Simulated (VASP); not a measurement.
Level of theory: PBE GGA, VASP's PBE PAW potentials (set 64) (plane waves; VASP).

VASP input:

### KPOINTS
```
Automatic mesh
0
gamma
 5 5 5
0 0 0
```

INCAR:
```
LCHARG = .FALSE.
EDIFF = 1E-6   # SCF stop (eV)
ISIF = 2
LWAVE = .FALSE.
SIGMA = 0.01   # width (eV)
ALGO = Normal   # blocked Davidson
NELM = 100   # most electronic steps
ENCUT = 300   # plane-wave cut-off (eV)
PREC = Accurate
LREAL = .FALSE.
LASPH = .TRUE.
SYSTEM = KCl
GGA = PE
ISMEAR = 0   # Gaussian
```

File POSCAR:
```
KCl
1
    0.0000000000     3.0790330000     3.0790330000
    3.0790330000     0.0000000000     3.0790330000
    3.0790330000     3.0790330000     0.0000000000
K Cl
1 1
Direct
 -0.0009270000  -0.0003860000  -0.0002600000
  0.5009270000   0.5003860000   0.5002600000
```

POTCAR, in this order: K_sv Cl (PBE.64 set). Program: vasp_std.

Output

File OSZICAR:
```
       N       E                     dE             d eps       ncg     rms          rms(c)
DAV:   1     0.747788526606E+02    0.74779E+02   -0.54223E+03  1544   0.782E+02
DAV:   2    -0.321050206058E+01   -0.77989E+02   -0.73317E+02  2052   0.226E+02
DAV:   3    -0.692592556324E+01   -0.37154E+01   -0.37015E+01  1988   0.458E+01
DAV:   4    -0.703968958211E+01   -0.11376E+00   -0.11369E+00  2436   0.763E+00
DAV:   5    -0.704084194169E+01   -0.11524E-02   -0.11523E-02  2028   0.766E-01    0.384E+00
DAV:   6    -0.676481225686E+01    0.27603E+00   -0.52434E-01  1788   0.408E+00    0.314E+00
DAV:   7    -0.675085473857E+01    0.13958E-01   -0.13672E-01  1940   0.224E+00    0.175E+00
DAV:   8    -0.676279690334E+01   -0.11942E-01   -0.20124E-02  2224   0.117E+00    0.192E-01
DAV:   9    -0.676337035744E+01   -0.57345E-03   -0.80416E-04  1972   0.186E-01    0.106E-01
DAV:  10    -0.676408337020E+01   -0.71301E-03   -0.75916E-04  1792   0.200E-01    0.163E-02
DAV:  11    -0.676409000271E+01   -0.66325E-05   -0.13861E-05  2076   0.262E-02    0.567E-03
DAV:  12    -0.676409278210E+01   -0.27794E-05   -0.34604E-06  1864   0.143E-02    0.171E-03
DAV:  13    -0.676409287874E+01   -0.96644E-07   -0.16479E-07  1480   0.313E-03
   1 F= -.67640929E+01 E0= -.67640929E+01  d E =-.526611E-43
```

File OUTCAR:
```
------------------------ aborting loop because EDIFF is reached ----------------------------------------
  FORCE on cell =-STRESS in cart. coord.  units (eV):
  Direction    XX          YY          ZZ          XY          YZ          ZX
  --------------------------------------------------------------------------------------
  Total        0.7223979      0.7228934      0.7230448     -0.0001048     -0.0002149     -0.0001153
  in kB       19.8250391     19.8386374     19.8427916     -0.0028765     -0.0058978     -0.0031647
  external PRESSURE =      19.8354894 kB  Pullay stress =       0.0000000 kB
  volume of cell :       58.38
      direct lattice vectors                 reciprocal lattice vectors
     0.000000000  3.079033000  3.079033000    -0.162388646  0.162388646  0.162388646
     3.079033000  0.000000000  3.079033000     0.162388646 -0.162388646  0.162388646
     3.079033000  3.079033000  0.000000000     0.162388646  0.162388646 -0.162388646
  FREE ENERGIE OF THE ION-ELECTRON SYSTEM (eV)
  ---------------------------------------------------
  free  energy   TOTEN  =        -6.7640928787 eV

  energy  without entropy=       -6.7640928787  energy(sigma->0) =       -6.76409288
```
(Selected blocks of OUTCAR.)

At this cut-off the stress carries a Pulay error, which pulls relaxed volumes low.

The structure is a computed database's rock-salt KCl entry with its lattice scaled by 0.98, so the cell is compressed; how it stands against other phases isn't given here. The cell was not relaxed at this level, atoms are displaced from their ideal sites.
